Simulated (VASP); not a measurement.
OSZICAR of a VASP run on Ga35MgN36:

OSZICAR:
```
       N       E                     dE             d eps       ncg     rms          rms(c)
DAV:   1    -0.528193624867E+03   -0.52819E+03   -0.22037E+01   729   0.123E+01    0.958E+00
DAV:   2    -0.528494988455E+03   -0.30136E+00   -0.83475E-01   882   0.167E+00    0.649E+00
DAV:   3    -0.528495441875E+03   -0.45342E-03   -0.12869E-01   828   0.905E-01    0.380E+00
DAV:   4    -0.528480543890E+03    0.14898E-01   -0.56656E-02   810   0.578E-01    0.216E+00
DAV:   5    -0.528474179564E+03    0.63643E-02   -0.10122E-02   828   0.244E-01    0.123E+00
DAV:   6    -0.528470898041E+03    0.32815E-02   -0.26259E-03   855   0.141E-01    0.701E-01
DAV:   7    -0.528469597164E+03    0.13009E-02   -0.15454E-03   846   0.103E-01    0.391E-01
DAV:   8    -0.528469337017E+03    0.26015E-03   -0.12860E-03   819   0.547E-02    0.222E-01
DAV:   9    -0.528469345429E+03   -0.84123E-05   -0.91499E-04   846   0.585E-02    0.130E-01
DAV:  10    -0.528469395784E+03   -0.50355E-04   -0.73481E-04   810   0.670E-02    0.744E-02
DAV:  11    -0.528469435430E+03   -0.39646E-04   -0.30061E-04   810   0.415E-02    0.473E-02
DAV:  12    -0.528469437788E+03   -0.23580E-05   -0.81880E-05   720   0.202E-02
   1 F= -.52846944E+03 E0= -.52846944E+03  d E =-.103861E-09  mag=     1.0000
```

Q: Which electronic solver shows in the log?

A: It is blocked Davidson (ALGO = Normal, or the opening steps of other solvers). The INCAR had ALGO = Normal.

Q: How was spin treated?

A: Collinear spin (ISPIN = 2): the summary line carries one mag value, 1.00 μB in the cell.

Q: Can the final energy be trusted as converged?

A: Self-consistency was reached. It stopped with EDIFF = 1E-5, NELM = 50 (HSE06 screened hybrid, plane waves, VASP's PBE PAW potentials (set 64)).  The cell is charged, with a uniform compensating background. The supercell is sampled at Γ alone, which is coarse: total energies, pressure and levels can be off, energies of defects by several tenths of an eV.

The cell is a supercell with a defect, built from GaN (wurtzite): Mg_Ga, charge +2. The cell's shape comes from a PBE relaxation. The total moment is imposed (NUPDOWN), so this need not be the lowest spin state.
